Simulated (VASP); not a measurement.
# Au2S (P4/mmm) in VASP: further runs

Runs on Au2S. Level: PBE. Tasks: single point, relaxation of cell and atoms.

Program: VASP 6.6.1. These are calculated values, not measurements. Logs are shortened: lines on timing, memory, paths and dates and some standing lists are left out, and cuts for length are marked.

**1. The cell of the first run**

The structure is tetragonal, space group P4/mmm (No. 123). Conventional cell: a = 3.643 Å, b = 3.643 Å, c = 4.837 Å, α = 90.00°, β = 90.00°, γ = 90.00°. S (site symmetry 4/mmm) has 6 Au at 2.42 to 2.58 Å within 3.2 Å. Au (site symmetry 4/mmm) has 2 S at 2.42 Å within 3.2 Å. Au (site symmetry 4/mmm) has 4 S at 2.58 Å and 12 Au at 3.53 to 3.64 Å within 3.7 Å.

**2. Single point, PBE (atoms taken out)**

The input, INCAR:

```
  ALGO = Normal
  EDIFF = 1E-7
  ENCUT = 520
  GGA = PE
  ISIF = 2
  ISMEAR = 0
  LASPH = T
  LCHARG = F
  LREAL = F
  LWAVE = F
  NBANDS = 21
  NELM = 100
  PREC = Accurate
  SIGMA = 0.1
```

The input, KPOINTS:

```
k-points
0
Gamma
  12 12 10
```

The input, POSCAR:

```
Au2S
1.0
    3.6429862856      0.0000000000      0.0000000000
    0.0000000000      3.6429862856      0.0000000000
    0.0000000000      0.0000000000      4.8370304580
S Au
1 2
Direct
    0.0000000000      0.0000000000      0.5000000000
    0.0000000000      0.0000000000      0.0000000000
    0.5000000000      0.5000000000      0.5000000000
```

Potentials or basis: VASP PAW PBE potentials, release 64 (S, Au).

Launch:

```sh
$ cat potpaw_PBE.64/S/POTCAR potpaw_PBE.64/Au/POTCAR > POTCAR
$ mpirun -np 1 vasp_std > vasp.out
```

OUTCAR:

```text
EDIFF = 1E-7
   ENCUT = 520
   GGA = PE
   ISIF = 2
   ISMEAR = 0
   LASPH = T
   LREAL = F
   NELM = 100
   PREC = Accurate

 ion  position               nearest neighbor table
   1  0.000  0.000  0.500-   2 2.42   2 2.42   3 2.58   3 2.58   3 2.58   3 2.58
   2  0.000  0.000  0.000-   1 2.42   1 2.42   3 3.53   3 3.53   3 3.53   3 3.53   3 3.53   3 3.53
                             3 3.53   3 3.53
   3  0.500  0.500  0.500-   1 2.58   1 2.58   1 2.58   1 2.58   2 3.53   2 3.53   2 3.53   2 3.53
                             2 3.53   2 3.53   2 3.53   2 3.53

  LATTYP: Found a simple tetragonal cell.
 ALAT       =     3.6429862856
 C/A-ratio  =     1.3277652121

  Lattice vectors:

 A1 = (   3.6429862856,   0.0000000000,   0.0000000000)
 A2 = (   0.0000000000,   3.6429862856,   0.0000000000)
 A3 = (   0.0000000000,   0.0000000000,   4.8370304580)

Analysis of symmetry for initial positions (statically):
=====================================================================
 Subroutine PRICEL returns:
 Original cell was already a primitive cell.

 Routine SETGRP: Setting up the symmetry group for a
 simple tetragonal supercell.

 Subroutine GETGRP returns: Found 16 space group operations
 (whereof 16 operations were pure point group operations)
 out of a pool of 16 trial point group operations.

The static configuration has the point symmetry D_4h.

Analysis of symmetry for dynamics (positions and initial velocities):
=====================================================================
 Subroutine PRICEL returns:
 Original cell was already a primitive cell.

 Routine SETGRP: Setting up the symmetry group for a
 simple tetragonal supercell.

 Subroutine GETGRP returns: Found 16 space group operations
 (whereof 16 operations were pure point group operations)
 out of a pool of 16 trial point group operations.

The dynamic configuration has the point symmetry D_4h.

 Subroutine INISYM returns: Found 16 space group operations
 (whereof 16 operations are pure point group operations),
 and found     1 'primitive' translations

----------------------------------------------------------------------------------------

                                     Primitive cell

  volume of cell :      64.1939

  direct lattice vectors                    reciprocal lattice vectors
     3.642986286  0.000000000  0.000000000     0.274500073  0.000000000  0.000000000
     0.000000000  3.642986286  0.000000000     0.000000000  0.274500073  0.000000000
     0.000000000  0.000000000  4.837030458     0.000000000  0.000000000  0.206738413

  length of vectors
     3.642986286  3.642986286  4.837030458     0.274500073  0.274500073  0.206738413

  position of ions in fractional coordinates (direct lattice)
     0.000000000  0.000000000  0.500000000
     0.000000000  0.000000000  0.000000000
     0.500000000  0.500000000  0.500000000

  ion indices of the primitive-cell ions
   primitive index   ion index
                 1           1
                 2           2
                 3           3

----------------------------------------------------------------------------------------

 KPOINTS: k-points

Automatic generation of k-mesh.
 Grid dimensions read from file:
 generate k-points for:   12   12   10

 Generating k-lattice:

  Cartesian coordinates                     Fractional coordinates (reciprocal lattice)
     0.022875006  0.000000000  0.000000000     0.083333333  0.000000000  0.000000000
     0.000000000  0.022875006  0.000000000     0.000000000  0.083333333  0.000000000
     0.000000000  0.000000000  0.020673841     0.000000000  0.000000000  0.100000000

  Length of vectors
     0.022875006  0.022875006  0.020673841

  Shift w.r.t. Gamma in fractional coordinates (k-lattice)
     0.000000000  0.000000000  0.000000000

 Subroutine IBZKPT returns following result:
 ===========================================

 Found    168 irreducible k-points:

 Following reciprocal coordinates:
            Coordinates               Weight
  0.000000  0.000000  0.000000      1.000000
  0.083333  0.000000  0.000000      4.000000
  0.166667  0.000000  0.000000      4.000000
  0.250000  0.000000  0.000000      4.000000
  0.333333  0.000000  0.000000      4.000000
  0.416667  0.000000  0.000000      4.000000
[... 16 lines left out ...]
  0.333333  0.333333  0.000000      4.000000
  0.416667  0.333333  0.000000      8.000000
 [... further k-points ...]
   k-points           NKPTS =    168   k-points in BZ     NKDIM =    168   number of bands    NBANDS=     21
   number of dos      NEDOS =    301   number of ions     NIONS =      3
   total plane-waves  NPLWV =  28224
   dimension x,y,z NGX =    28 NGY =   28 NGZ =   36
   dimension x,y,z NGXF=    56 NGYF=   56 NGZF=   72
   ions per type =               1   2
   NGX,Y,Z   is equivalent  to a cutoff of  12.78, 12.78, 12.37 a.u.
   NGXF,Y,Z  is equivalent  to a cutoff of  25.56, 25.56, 24.75 a.u.
 SYSTEM =  unknown system
   PREC   = accura    normal or accurate (medium, high low for compatibility)
   ISTART =      0    job   : 0-new  1-cont  2-samecut
   ICHARG =      2    charge: 1-file 2-atom 10-const
   ISPIN  =      1    spin polarized calculation?
   LNONCOLLINEAR =      F non collinear calculations
   LSORBIT =      F    spin-orbit coupling
   LASPH  =      T    aspherical Exc in radial PAW
   ENCUT  =  520.0 eV  38.22 Ry    6.18 a.u.   6.77  6.77  8.99*2*pi/ulx,y,z
   NELM   =    100;   NELMIN=  2; NELMDL= -5     # of ELM steps
   EDIFF  = 0.1E-06   stopping-criterion for ELM
   LREAL  =      F    real-space projection
   EDIFFG = 0.1E-05   stopping-criterion for IOM
   NSW    =      0    number of steps for IOM
   IBRION =     -1    ionic relax: 0-MD 1-quasi-New 2-CG
   NFREE  =      0    steps in history (QN), initial steepest desc. (CG)
   ISIF   =      2    stress and relaxation
   ISYM   =      2    0-nonsym 1-usesym 2-fastsym
   POTIM  = 0.5000    time-step for ionic-motion
   TEBEG  =    0.0;   TEEND  =   0.0 temperature during run
   PSTRESS=    0.0 pullay stress
   NELECT =      28.0000    total number of electrons
   NUPDOWN=      -1.0000    fix difference up-down
   EMIN   =  10.00;   EMAX   =-10.00  energy-range for DOS
   EFERMI =   0.00;   METHOD = LEGACY
   ISMEAR =     0;   SIGMA  =   0.10  broadening in eV -4-tet -1-fermi 0-gaus
   EFERMI_NEDOS =   21; number of points for ismear=-14 and -15
   IALGO  =     38    algorithm
   IMIX   =      4    mixing-type and parameters
     AMIX     =   0.40;   BMIX     =  1.00
     AMIX_MAG =   1.60;   BMIX_MAG =  1.00
  volume/ion in A,a.u.               =      21.40       144.40
  Fermi-wavevector in a.u.,A,eV,Ry     =   1.241546  2.346182 20.972522  1.541437
  Thomas-Fermi vector in A             =   2.375939
   LORBIT       =      0    0 simple, 1 ext, 2 COOP (PROOUT), +10 PAW based schemes
   GGA     = PE    functional components
   LHFCALC =     F    Hartree Fock is set to
   AEXX    =    0.0000 exact exchange contribution
   IVDW    =     0    specifies the selected vdW correction
   LEPSILON=     F    determine dielectric tensor
   LRPA    =     F    only Hartree local field effects (RPA)
 non-spin polarized calculation
 Gauss-broadening in eV      SIGMA  =   0.10
  energy-cutoff  :      520.00
  volume of cell :       64.19
 maximum number of plane-waves:      1756
 NGX is ok and might be reduce to    28
   NGX = 13   NGY = 13   NGZ = 17

 number of electron      27.9999997 magnetization

 Free energy of the ion-electron system (eV)
  ---------------------------------------------------
  ext. energy  EPLUGINS =         0.00000000
  ---------------------------------------------------
  free energy    TOTEN  =        -9.59746305 eV

  energy without entropy =       -9.59098658  energy(sigma->0) =       -9.59422482

 E-fermi :   5.9591     XC(G=0): -10.5609

 val. band max:        5.9551845181   @ k =   0.3333   0.0833   0.3000
 cond. band min:       5.9591274816   @ k =   0.5000   0.0833   0.5000
 fundamental gap:      0.0039429635
 Fermi energy:         5.9590596424

 k-point     1 :       0.0000    0.0000    0.0000
  band No.  band energies     occupation
      1      -9.0441      2.00000
      2       1.0089      2.00000
      3       1.0299      2.00000
      4       1.1060      2.00000
      5       1.7034      2.00000
      6       1.7966      2.00000
[... 13 lines left out ...]
     20      14.8647      0.00000
     21      17.7597      0.00000

 k-point     2 :       0.0833    0.0000    0.0000
  band No.  band energies     occupation
      1      -9.0017      2.00000
      2       0.9035      2.00000
      3       1.0350      2.00000
      4       1.0819      2.00000
      5       1.3514      2.00000
      6       1.7680      2.00000
[... 13 lines left out ...]
     20      15.1479      0.00000
     21      17.3241      0.00000

 k-point     3 :       0.1667    0.0000    0.0000
  band No.  band energies     occupation
      1      -8.8815      2.00000
      2       0.4054      2.00000
      3       0.8127      2.00000
      4       0.8787      2.00000
      5       1.2379      2.00000
      6       1.7098      2.00000
[... 13 lines left out ...]
     20      15.0933      0.00000
     21      16.8975      0.00000

 k-point     4 :       0.2500    0.0000    0.0000
  band No.  band energies     occupation
      1      -8.7055      2.00000
      2      -0.3208      2.00000
      3       0.3488      2.00000
      4       0.7120      2.00000
      5       1.4670      2.00000
      6       1.8528      2.00000
[... 13 lines left out ...]
     20      14.9467      0.00000
     21      16.7055      0.00000

 k-point     5 :       0.3333    0.0000    0.0000
  band No.  band energies     occupation
      1      -8.5130      2.00000
      2      -0.9871      2.00000
      3       0.0048      2.00000
      4       0.5749      2.00000
      5       1.7222      2.00000
      6       1.8260      2.00000
[... 13 lines left out ...]
     20      14.1350      0.00000
     21      16.7484      0.00000

 k-point     6 :       0.4167    0.0000    0.0000
  band No.  band energies     occupation
      1      -8.3590      2.00000
      2      -1.4468      2.00000
      3      -0.2055      2.00000
      4       0.4865      2.00000
      5       1.7986      2.00000
      6       1.9383      2.00000
[... 13 lines left out ...]
     20      13.2781      0.00000
     21      16.9267      0.00000

 k-point     7 :       0.5000    0.0000    0.0000
  band No.  band energies     occupation
      1      -8.2994      2.00000
      2      -1.6113      2.00000
      3      -0.2761      2.00000
      4       0.4561      2.00000
      5       1.7874      2.00000
      6       2.0303      2.00000
[... 13 lines left out ...]
     20      12.9171      0.00000
     21      17.0353      0.00000
[... 291 lines left out ...]
      1      -8.4132      2.00000
      2      -0.8276      2.00000
      3       0.4750      2.00000
      4       0.7567      2.00000
      5       1.3832      2.00000
      6       1.8628      2.00000
[... 13 lines left out ...]
     20      14.4606      0.00000
     21      15.7828      0.00000

 k-point    21 :       0.4167    0.2500    0.0000
  band No.  band energies     occupation
      1      -8.3375      2.00000
      2      -0.8105      2.00000
      3       0.2065      2.00000
      4       0.7328      2.00000
      5       1.3737      2.00000
      6       1.9163      2.00000
[... 13 lines left out ...]
     20      14.8666      0.00000
     21      16.0085      0.00000

 k-point    22 :       0.5000    0.2500    0.0000
  band No.  band energies     occupation
      1      -8.3092      2.00000
      2      -0.7769      2.00000
      3       0.0663      2.00000
      4       0.7209      2.00000
      5       1.3754      2.00000
      6       1.9268      2.00000
[... 13 lines left out ...]
     20      14.9755      0.00000
     21      16.0360      0.00000

 k-point    23 :       0.3333    0.3333    0.0000
  band No.  band energies     occupation
      1      -8.3637      2.00000
      2      -0.6426      2.00000
      3       0.6172      2.00000
      4       0.8422      2.00000
      5       1.2708      2.00000
      6       1.8351      2.00000
[... 13 lines left out ...]
     20      15.5879      0.00000
     21      15.8544      0.00000

 k-point    24 :       0.4167    0.3333    0.0000
  band No.  band energies     occupation
      1      -8.3277      2.00000
      2      -0.3824      2.00000
      3       0.4999      2.00000
      4       0.8834      2.00000
      5       1.2328      2.00000
      6       1.8082      2.00000
[... 13 lines left out ...]
     20      15.8223      0.00000
     21      16.0001      0.00000

 [... further k-points ...]

------------------------ aborting loop because EDIFF is reached ----------------------------------------

  FORCE on cell =-STRESS in cart. coord.  units (eV):
  Direction    XX          YY          ZZ          XY          YZ          ZX
  --------------------------------------------------------------------------------------
  -------------------------------------------------------------------------------------
  Total       -0.0523677     -0.0523677     -0.0747882      0.0000000      0.0000000      0.0000000
  in kB       -1.3070129     -1.3070129     -1.8665933      0.0000000      0.0000000      0.0000000
  external PRESSURE =      -1.4935397 kB  Pullay stress =       0.0000000 kB

 VOLUME and BASIS-vectors are now :
 -----------------------------------------------------------------------------
  energy-cutoff  :      520.00
  volume of cell :       64.19
      direct lattice vectors                 reciprocal lattice vectors
     3.642986286  0.000000000  0.000000000     0.274500073  0.000000000  0.000000000
     0.000000000  3.642986286  0.000000000     0.000000000  0.274500073  0.000000000
     0.000000000  0.000000000  4.837030458     0.000000000  0.000000000  0.206738413

 POSITION                                       TOTAL-FORCE (eV/Angst)
 -----------------------------------------------------------------------------------
      0.00000      0.00000      2.41852         0.000000      0.000000      0.000000
      0.00000      0.00000      0.00000         0.000000      0.000000      0.000000
      1.82149      1.82149      2.41852         0.000000      0.000000      0.000000
 -----------------------------------------------------------------------------------
    total drift:                                0.000000      0.000000      0.000000

  FREE ENERGIE OF THE ION-ELECTRON SYSTEM (eV)
  ---------------------------------------------------
  free  energy   TOTEN  =        -9.5974630479 eV

  energy  without entropy=       -9.5909865842  energy(sigma->0) =       -9.59422482
```

It took 78 s on 1 thread of AMD EPYC 9R45 (Zen 5), shared host; peak memory 0.29 GiB.

Results:

```
Free energy            : -9.5975 eV
Pressure               : -0.1 GPa
Band gap on the k mesh : zero (bands 14 and 15 overlap by 2.29 eV)
```

Caveat: the cell differs from its parent crystal (atoms taken out); spin-orbit coupling is left out, which moves the levels of the heavy elements.

**3. Relaxation of cell and atoms, PBE (atoms taken out)**

The input, INCAR:

```
SYSTEM = Au2S
  ALGO = Normal
  EDIFF = 1E-6
  EDIFFG = -0.01
  ENCUT = 600
  GGA = PE
  IBRION = 2
  ISIF = 3
  ISMEAR = 0
  LASPH = .TRUE.
  LCHARG = .FALSE.
  LREAL = .FALSE.
  LWAVE = .FALSE.
  NELM = 100
  NSW = 100
  PREC = Accurate
  SIGMA = 0.1
```

The input, KPOINTS:

```
k-points
0
G
  12 12 10
  0 0 0
```

The input, POSCAR:

```
Au2S
1.0
    3.6355215386      0.0000000000      0.0000000000
    0.0000000000      3.6355215386      0.0000000000
    0.0000000000      0.0000000000      4.8415063279
S Au
1 2
Direct
    0.0000000000      0.0000000000      0.5000000000
    0.0000000000      0.0000000000      0.0000000000
    0.5000000000      0.5000000000      0.5000000000
```

Potentials or basis: VASP PAW PBE potentials, release 64 (S, Au).

Launch:

```sh
$ cat potpaw_PBE.64/S/POTCAR potpaw_PBE.64/Au/POTCAR > POTCAR
$ mpirun -np 1 vasp_std > vasp.out
```

Run time: 2.9 min. Hardware: 1 thread of AMD EPYC 9R45 (Zen 5), shared host; peak memory 0.33 GiB.

The run converged. Its results:

```yaml
Free_energy: -9.5977 eV
Relaxed_volume: 21.37 Å³/atom
Relaxed_cell: a = 3.642 Å, b = 3.642 Å, c = 4.833 Å, α = 90.00°, β = 90.00°, γ = 90.00°
Space_group_after_relaxing_to_0.1_Å: P4/mmm (No. 123)
Energy_gained_by_relaxing: 0.1 meV/atom
Ionic_steps: 4
Pressure_after_relaxing: 0.0 GPa
Band_gap_on_the_k_mesh: zero (bands 14 and 15 overlap by 2.30 eV)
```

Step by step:
```tsv
step	energy change (eV)	largest force (eV/Å)	pressure (GPa)	volume (Å³)
1	0.0000	0.0000	0.11	63.99
2	-0.0001	0.0000	-0.02	64.13
3	-0.0002	0.0000	-0.07	64.16
4	-0.0002	0.0000	0.01	64.11
```

Final structure:
```
S Au
1.0
     3.64219    0.00000    0.00000
     0.00000    3.64219    0.00000
     0.00000    0.00000    4.83285
S Au
1 2
Direct
  0.00000 0.00000 0.50000
  0.00000 0.00000 0.00000
  0.50000 0.50000 0.50000
```

Levels at points of the mesh, in eV from the Fermi level:
```tsv
k point	band 10	band 11	band 12	band 13	band 14	band 15	band 16	band 17	band 18
(0.00, 0.00, 0.00)	-3.17	-3.17	-2.92	-2.92	-2.84	-0.72	0.96	5.82	8.77
(0.50, 0.00, 0.00)	-3.20	-3.20	-2.98	-2.10	-0.23	1.16	3.39	4.93	5.11
(0.50, 0.50, 0.00)	-3.22	-2.86	-2.86	-2.62	-1.93	-0.53	1.59	4.20	4.20
(0.00, 0.00, 0.50)	-3.59	-3.47	-2.90	-1.56	-1.56	-0.25	4.28	7.25	7.58
(0.50, 0.00, 0.50)	-3.00	-2.77	-1.94	-1.41	-0.21	1.59	4.24	5.47	5.66
(0.50, 0.50, 0.50)	-2.77	-2.62	-2.38	-2.38	-1.21	-1.03	3.43	3.43	5.33
```

Caveat: the cell differs from its parent crystal (atoms taken out); spin-orbit coupling is left out, which moves the levels of the heavy elements.

The gap in the log of VASP goes by the Fermi energy; the results here count the filled bands.